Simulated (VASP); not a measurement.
VCu3S4 (sg215): the band gap from VASP (plane waves, PAW) at several levels of theory. Gaps are without spin-orbit coupling. Each level names its cell: its own relaxed one, PBE's, or the starting one. A gap is the smallest over the k-mesh and a band path; hybrids may have named points in place of the path, and GW has the mesh alone.

```json
[
 {"level": "PBEsol (own cell)", "band gap (eV)": "1.05"},
 {"level": "r2SCAN (own cell)", "band gap (eV)": "1.20"}
]
```

The cell of the PBEsol (own cell) run:

```cif
data_Cu3S4V
_chemical_formula_sum 'V1 Cu3 S4'
_space_group_name_H-M_alt 'P 1'
_space_group_IT_number 1
_cell_length_a 5.30863
_cell_length_b 5.30863
_cell_length_c 5.30863
_cell_angle_alpha 90.000
_cell_angle_beta 90.000
_cell_angle_gamma 90.000
loop_
_space_group_symop_operation_xyz
  'x, y, z'
loop_
_atom_site_label
_atom_site_type_symbol
_atom_site_fract_x
_atom_site_fract_y
_atom_site_fract_z
_atom_site_occupancy
V1 V 0.00000 0.00000 0.00000 1
Cu1 Cu 0.50000 0.00000 0.00000 1
Cu2 Cu 0.00000 0.00000 0.50000 1
Cu3 Cu 0.00000 0.50000 0.00000 1
S1 S 0.23959 0.23959 0.23959 1
S2 S 0.23959 0.76041 0.76041 1
S3 S 0.76041 0.23959 0.76041 1
S4 S 0.76041 0.76041 0.23959 1
```

Only levels that ran to the end are used. Left out are those held back, those with too coarse a band path, GW runs whose mesh misses a band edge, hybrids' fits of cells that aren't cubic and levels without matching references; a question may draw on a part of the rest.

The compound is VCu3S4 in the sg215 structure.
